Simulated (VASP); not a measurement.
# TiAl24 in VASP: a series of runs

TiAl24 is run at these levels: PBE+D3(BJ); tasks: single point.

Program: VASP 6.6.1. These are calculated values, not measurements. Logs are shortened: lines on timing, memory, paths and dates and some standing lists are left out, and cuts for length are marked.

## 1. The cell of the first run

The cell holds a slab with vacuum, 25 atoms: a = 5.728 Å, b = 8.591 Å, c = 18.015 Å, α = 90.00°, β = 90.00°, γ = 60.00°.

## 2. Single point, PBE+D3(BJ)

File INCAR:

```
SYSTEM = TiAl24
  PREC = Accurate
  ENCUT = 520
  EDIFF = 1E-6
  ISMEAR = -1
  SIGMA = 0.05
  LREAL = Auto
  LASPH = .TRUE.
  NELM = 100
  ALGO = Normal
  ISIF = 2
  LWAVE = .FALSE.
  LCHARG = .TRUE.
  GGA = PE
  IVDW = 12
  LELF = .TRUE.
  LVHAR = .TRUE.
  NBANDS = 60
```

File KPOINTS:

```
Automatic mesh
0
G
  2 2 1
  0 0 0
```

File POSCAR:

```
TiAl24
1.0
    5.7275650000      0.0000000000      0.0000000000
    4.2956740000      7.4403250000      0.0000000000
    0.0000000000      0.0000000000     18.0148060000
Al Ti
24 1
Direct
    0.0000000000      0.0000000000      0.0555099000
    0.5000000000      0.0000000000      0.0555099000
    0.0000000000      0.3333333000      0.0555099000
    0.5000000000      0.3333333000      0.0555099000
    0.0000000000      0.6666667000      0.0555099000
    0.5000000000      0.6666667000      0.0555099000
    0.1586201794      0.1147648412      0.1871369758
    0.6674550048      0.1001573791      0.1987373954
    0.1682701188      0.4310537325      0.1823888709
    0.6708565241      0.4363725469      0.1865899036
    0.1718960577      0.7750675525      0.1861988356
    0.6844714971      0.7685125907      0.1841138907
   -0.1594146083      0.2176612743      0.3261482987
    0.3395667935      0.2183115477      0.3366071901
   -0.1586163500      0.5463593290      0.3085144370
    0.3267145827      0.5267619541      0.3013817920
   -0.1129114408      0.8671180042      0.3279532093
    0.3580690699      0.9053250029      0.3053349759
    0.0326903900     -0.0036730487      0.4780083313
    0.5546120441     -0.0433476933      0.4583409139
   -0.0438320469      0.4008825936      0.4575550413
    0.5210290815      0.3377845208      0.4713543379
    0.0440306272      0.6698080900      0.5183603035
    0.4250664869      0.6756180367      0.4059917332
    0.5339923394      0.6808721607      0.5379973637
```

Potentials or basis: VASP PAW PBE potentials, release 64 (Al, Ti_sv).

On the command line:

```sh
> cat potpaw_PBE.64/Al/POTCAR potpaw_PBE.64/Ti_sv/POTCAR > POTCAR
> mpirun -np 1 vasp_std > vasp.out
```

OUTCAR:

```text
SYSTEM = TiAl24
   PREC = Accurate
   ENCUT = 520
   EDIFF = 1E-6
   ISMEAR = -1
   LREAL = Auto
   LASPH = .TRUE.
   NELM = 100
   ISIF = 2
   GGA = PE
   IVDW = 12
 IVDW          = 12

 ion  position               nearest neighbor table
   1  0.000  0.000  0.056-   3 2.86   5 2.86   6 2.86   4 2.86   2 2.86   2 2.86   7 2.88  11 2.89
                             8 3.06
   2  0.500  0.000  0.056-   4 2.86   6 2.86   5 2.86   3 2.86   1 2.86   1 2.86  12 2.89   7 2.91
                             8 3.02
   3  0.000  0.333  0.056-   9 2.77   1 2.86   2 2.86   4 2.86   4 2.86   6 2.86   5 2.86  10 2.87
                             7 2.88
   4  0.500  0.333  0.056-   9 2.82  10 2.86   2 2.86   1 2.86   3 2.86   3 2.86   5 2.86   6 2.86
                             8 3.11
   5  0.000  0.667  0.056-  12 2.80   1 2.86   2 2.86   6 2.86   6 2.86   4 2.86   3 2.86  11 2.88
                             9 2.88
   6  0.500  0.667  0.056-  12 2.86  11 2.86   2 2.86   1 2.86   5 2.86   5 2.86   3 2.86   4 2.86
                            10 2.92
   7  0.159  0.115  0.187-  18 2.65   9 2.75  10 2.78   8 2.86   3 2.88  11 2.88   1 2.88   8 2.89
                             2 2.91  13 2.96  12 2.99  14 3.17
   8  0.667  0.100  0.199-  12 2.81  11 2.85   7 2.86   9 2.87  13 2.88   7 2.89  10 2.91  17 2.91
                            14 2.97   2 3.02   1 3.06   4 3.11
   9  0.168  0.431  0.182-  16 2.62   7 2.75   3 2.77  15 2.79   4 2.82  10 2.83  12 2.84   8 2.87
[... 12 lines left out ...]
                            17 2.92  18 2.94  16 3.04
  16  0.327  0.527  0.301-  24 2.49   9 2.62  10 2.69  14 2.69  15 2.70  11 2.78  17 2.79  13 2.85
                            15 3.04  18 3.35
  17  0.887  0.867  0.328-  16 2.79  20 2.88  13 2.89  18 2.90  18 2.91   8 2.91  15 2.92  11 2.92
                            24 3.02  14 3.08  12 3.12  19 3.19
  18  0.358  0.905  0.305-  24 2.56   7 2.65  14 2.70  12 2.73  13 2.86  11 2.86  17 2.90  17 2.91
                            15 2.94  20 3.09  16 3.35
  19  0.033  0.996  0.478-  24 2.85  20 2.86  23 2.87  22 2.93  20 2.94  25 3.00  17 3.19  13 3.20
                            21 3.30
  20  0.555  0.957  0.458-  25 2.82  19 2.86  23 2.86  17 2.88  14 2.93  19 2.94  24 3.01  18 3.09
                            22 3.19
  21  0.956  0.401  0.458-  25 2.81  22 2.81  23 2.82  15 2.90  24 2.92  14 2.93  22 3.01  13 3.09
                            19 3.30
  22  0.521  0.338  0.471-  21 2.81  24 2.92  23 2.92  19 2.93  21 3.01  14 3.02  13 3.06  20 3.19

  23  0.044  0.670  0.518-  21 2.82  20 2.86  19 2.87  25 2.88  25 2.90  22 2.92  24 3.00
  24  0.425  0.676  0.406-  25 2.46  16 2.49  18 2.56  15 2.71  19 2.85  21 2.92  22 2.92  23 3.00
                            20 3.01  17 3.02
  25  0.534  0.681  0.538-  24 2.46  21 2.81  20 2.82  23 2.88  23 2.90  19 3.00

  LATTYP: Found a simple monoclinic cell.
 ALAT       =     5.7275650000
 B/A-ratio  =     3.1452818082
 C/A-ratio  =     1.3228756151
 COS(beta)  =    -0.1889822093

  Lattice vectors:

 A1 = (   5.7275650000,   0.0000000000,   0.0000000000)
 A2 = (   0.0000000000,   0.0000000000, -18.0148060000)
 A3 = (  -1.4318910000,   7.4403250000,   0.0000000000)

[... 166 lines left out ...]
   ISMEAR =    -1;   SIGMA  =   0.05  broadening in eV -4-tet -1-fermi 0-gaus
   EFERMI_NEDOS =   21; number of points for ismear=-14 and -15
   IALGO  =     38    algorithm
   IMIX   =      4    mixing-type and parameters
     AMIX     =   0.40;   BMIX     =  1.00
     AMIX_MAG =   1.60;   BMIX_MAG =  1.00
  volume/ion in A,a.u.               =      30.71       207.23
  Fermi-wavevector in a.u.,A,eV,Ry     =   0.783016  1.479686  8.341928  0.613114
  Thomas-Fermi vector in A             =   1.886858
   LORBIT       =      0    0 simple, 1 ext, 2 COOP (PROOUT), +10 PAW based schemes
   GGA     = PE    functional components
   LHFCALC =     F    Hartree Fock is set to
   AEXX    =    0.0000 exact exchange contribution
   IVDW    =    12    specifies the selected vdW correction
   LEPSILON=     F    determine dielectric tensor
   LRPA    =     F    only Hartree local field effects (RPA)
 non-spin polarized calculation
  energy-cutoff  :      520.00
  volume of cell :      767.70
 maximum number of plane-waves:     20712
 NGX is ok and might be reduce to    48
   NGX = 21   NGY = 31   NGZ = 67

 number of electron      83.9999997 magnetization

 Free energy of the ion-electron system (eV)
  ---------------------------------------------------
  ext. energy  EPLUGINS =         0.00000000
  ---------------------------------------------------
  free energy    TOTEN  =       -90.89547650 eV

  energy without entropy =      -90.81339490  energy(sigma->0) =      -90.85443570

 E-fermi :   2.6672     XC(G=0):  -6.6741

 val. band max:        2.6451516809   @ k =   0.0000   0.0000   0.0000
 cond. band min:       2.7192192520   @ k =   0.0000   0.0000   0.0000
 fundamental gap:      0.0740675711
 Fermi energy:         2.6671566697

 k-point     1 :       0.0000    0.0000    0.0000
  band No.  band energies     occupation
      1     -54.5077      2.00000
      2     -30.9083      2.00000
      3     -30.7493      2.00000
      4     -30.7403      2.00000
      5      -7.9070      2.00000
      6      -6.7395      2.00000
[... 217 lines left out ...]
     53       4.1661      0.00000
     54       4.2780      0.00000
 [bands above 54 left out]

------------------------ aborting loop because EDIFF is reached ----------------------------------------

 Edisp (eV)   -6.32473

 E8    (eV) :    -2.9089

  FORCE on cell =-STRESS in cart. coord.  units (eV):
  Direction    XX          YY          ZZ          XY          YZ          ZX
  --------------------------------------------------------------------------------------
  -------------------------------------------------------------------------------------
  Total     -27.84602    -9.64494    -0.39299     2.36541    -0.06800    -0.06987
  in kB     -58.11419   -20.12882    -0.82016     4.93658    -0.14192    -0.14582
  external pressure =      -26.35 kB  Pullay stress =        0.00 kB

 VOLUME and BASIS-vectors are now :
 -----------------------------------------------------------------------------
  energy-cutoff  :      520.00
  volume of cell :      767.70
      direct lattice vectors                 reciprocal lattice vectors
     5.727565000  0.000000000  0.000000000     0.174594265 -0.100802054  0.000000000
     4.295674000  7.440325000  0.000000000     0.000000000  0.134402731  0.000000000
     0.000000000  0.000000000 18.014806000     0.000000000  0.000000000  0.055509896

 POSITION                                       TOTAL-FORCE (eV/Angst)
 -----------------------------------------------------------------------------------
      0.00000      0.00000      1.00000         0.024035      0.055424      0.089734
      2.86378      0.00000      1.00000        -0.043269      0.023715      0.081361
      1.43189      2.48011      1.00000        -0.057743      0.027629     -0.184040
      4.29567      2.48011      1.00000         0.012017      0.009622     -0.040502
      2.86378      4.96022      1.00000         0.005991     -0.104636      0.004824
      5.72757      4.96022      1.00000         0.062445      0.000966      0.081051
[... 17 lines left out ...]
      5.33683      5.02682      7.31386        -0.004333     -0.013465      0.017391
      5.98328      5.06591      9.69192        -0.030970      0.001966      0.084261
 -----------------------------------------------------------------------------------
    total drift:                                0.001469     -0.009516      0.006920

  FREE ENERGIE OF THE ION-ELECTRON SYSTEM (eV)
  ---------------------------------------------------
  free  energy   TOTEN  =       -97.2202060880 eV

  energy  without entropy=      -97.1381244812  energy(sigma->0) =      -97.17916528
```

stdout:

```text
POSCAR found type information on POSCAR AlTi
 POSCAR found :  2 types and      25 ions
 scaLAPACK will be used
 LDA part: xc-table for (Slater+PW92), standard interpolation
 POSCAR, INCAR and KPOINTS ok, starting setup
 FFT: planning ... GRIDC
 FFT: planning ... GRID_SOFT
 FFT: planning ... GRID
 WAVECAR not read
 entering main loop
```

It took 6.3 min on 1 thread of Intel Xeon Platinum 8488C (Sapphire Rapids), shared host; peak memory 0.82 GiB.

Results:

```
Free energy                : -97.2202 eV
Largest force              : 0.195 eV/Å
Band gap on the k mesh     : zero (bands 42 and 43 overlap by 0.58 eV)
Dispersion energy per atom : -0.253 eV
```

Forces in eV/Å, atoms in the order of the input:
```
Al   0.024  0.055  0.090
Al  -0.043  0.024  0.081
Al  -0.058  0.028 -0.184
Al   0.012  0.010 -0.041
Al   0.006 -0.105  0.005
Al   0.062  0.001  0.081
Al   0.010  0.002 -0.002
Al  -0.007  0.009  0.007
Al   0.016 -0.011 -0.013
Al  -0.006  0.005  0.006
Al   0.014 -0.005  0.001
Al  -0.011 -0.002  0.003
Al  -0.029 -0.009  0.011
Al   0.023  0.013  0.030
Al  -0.038  0.029 -0.022
Al   0.015 -0.026 -0.019
Al   0.013  0.017 -0.014
Al  -0.003 -0.009 -0.022
Al  -0.016  0.026 -0.004
Al   0.001  0.004  0.007
Al   0.014 -0.037 -0.026
Al   0.035  0.005 -0.012
Al   0.001 -0.014 -0.066
Al  -0.004 -0.013  0.017
Ti  -0.031  0.002  0.084
```

Caveat: the k points lie up to 0.56 Å⁻¹ apart, too coarse for converged energies and pressures of a metal; there is no dipole correction, which matters where the two faces differ.

## 3. Single point, PBE+D3(BJ)

File INCAR:

```
SYSTEM = TiAl24
PREC = Accurate
ENCUT = 520
EDIFF = 1E-6
ISMEAR = -1
SIGMA = 0.05
LREAL = Auto
LASPH = .True.
NELM = 100
ALGO = Normal
ISIF = 2
LWAVE = .False.
LCHARG = .False.
GGA = PE
IVDW = 12
NBANDS = 60
```

File KPOINTS:

```
Automatic mesh
0
Gamma
  2 2 1
  0 0 0
```

File POSCAR:

```
TiAl24
1.0
    5.7275650000      0.0000000000      0.0000000000
    4.2956740000      7.4403250000      0.0000000000
    0.0000000000      0.0000000000     18.0148060000
Al Ti
24 1
Direct
    0.0000000000      0.0000000000      0.0555098956
    0.5000030554      0.0000000000      0.0555098956
    0.0000023532      0.3333322133      0.0555098956
    0.5000054086      0.3333322133      0.0555098956
    0.0000047063      0.6666644266      0.0555098956
    0.5000077617      0.6666644266      0.0555098956
    0.1459557336      0.1180324784      0.1760662868
    0.5212660242      0.2007170386      0.2304715355
    0.1083290019      0.4573993744      0.1714867204
    0.6468011861      0.4465665142      0.1859192933
    0.2342135175      0.7622382087      0.1834491029
    0.6928410808      0.8046019495      0.1847591365
   -0.1564092548      0.2788722267      0.3257653732
    0.4633555901      0.1926125539      0.3771064756
   -0.2428055572      0.6315853138      0.3129869953
    0.2542113979      0.5188214225      0.3037445976
   -0.1033254463      0.9338704962      0.3134976863
    0.3474490743      0.9647293633      0.3056319341
    0.0648769542     -0.0963264374      0.4981902109
    0.5456114534     -0.0780611062      0.4570518273
   -0.0244394582      0.3707633739      0.4529885029
    0.6593580676      0.2538329979      0.5081264822
    0.0700626256      0.6195562694      0.5307634176
    0.3926525014      0.6653338396      0.4004927946
    0.5592970889      0.6307251363      0.5350376796
```

Potentials or basis: VASP PAW PBE potentials, release 64 (Al, Ti_sv).

On the command line:

```sh
> cat potpaw_PBE.64/Al/POTCAR potpaw_PBE.64/Ti_sv/POTCAR > POTCAR
> mpirun -np 1 vasp_std > vasp.out
```

It took 6.6 min on 1 thread of Intel Xeon Platinum 8488C (Sapphire Rapids), shared host; peak memory 0.82 GiB.

Results (log left out):

```
Free energy                : -95.2415 eV
Largest force              : 1.432 eV/Å
Band gap on the k mesh     : zero (bands 42 and 43 overlap by 0.56 eV)
Dispersion energy per atom : -0.249 eV
```

Forces on the atoms (eV/Å):
```
Al  -0.114 -0.157  0.023
Al   0.173 -0.031 -0.192
Al  -0.404  0.015 -0.788
Al  -0.033  0.047  0.112
Al   0.127  0.301 -0.424
Al   0.198 -0.126 -0.371
Al  -0.353  0.066  0.547
Al   0.219 -0.788 -0.397
Al   0.079  0.624  0.829
Al   0.321 -0.226  0.357
Al  -0.749  0.622  0.525
Al   0.387  0.254  0.091
Al  -0.074 -0.008 -0.388
Al  -0.165  1.064  0.374
Al  -0.043 -0.406 -0.559
Al   0.455 -0.281 -0.403
Al   0.244 -1.137  0.028
Al  -0.171 -0.242  0.196
Al   0.230  1.413  0.006
Al   0.040 -0.897  0.499
Al   0.373  0.515 -0.014
Al  -0.234  0.593 -0.250
Al  -0.452 -0.891 -0.180
Al  -0.227  0.097  0.096
Ti   0.175 -0.422  0.282
```

Levels at points of the mesh, in eV from the Fermi level:
| k point | band 38 | band 39 | band 40 | band 41 | band 42 | band 43 | band 44 | band 45 | band 46 | band 47 |
| --- | --- | --- | --- | --- | --- | --- | --- | --- | --- | --- |
| (0.00, 0.00, 0.00) | -0.95 | -0.66 | -0.33 | -0.16 | -0.08 | 0.00 | 0.08 | 0.16 | 0.36 | 0.41 |
| (0.50, 0.00, 0.00) | -0.71 | -0.56 | -0.52 | -0.26 | -0.09 | 0.23 | 0.40 | 0.47 | 0.65 | 0.83 |
| (0.00, 0.50, 0.00) | -1.15 | -0.97 | -0.83 | -0.67 | -0.48 | -0.35 | -0.22 | 0.09 | 0.13 | 0.50 |
| (0.50, 0.50, 0.00) | -0.33 | -0.06 | 0.00 | 0.09 | 0.21 | 0.40 | 0.49 | 0.66 | 0.70 | 0.87 |

Caveat: the k points lie up to 0.56 Å⁻¹ apart, too coarse for converged energies and pressures of a metal; the atoms stand as in a frame of molecular dynamics; there is no dipole correction, which matters where the two faces differ.

The gap in the log of VASP goes by the Fermi energy; the results here count the filled bands.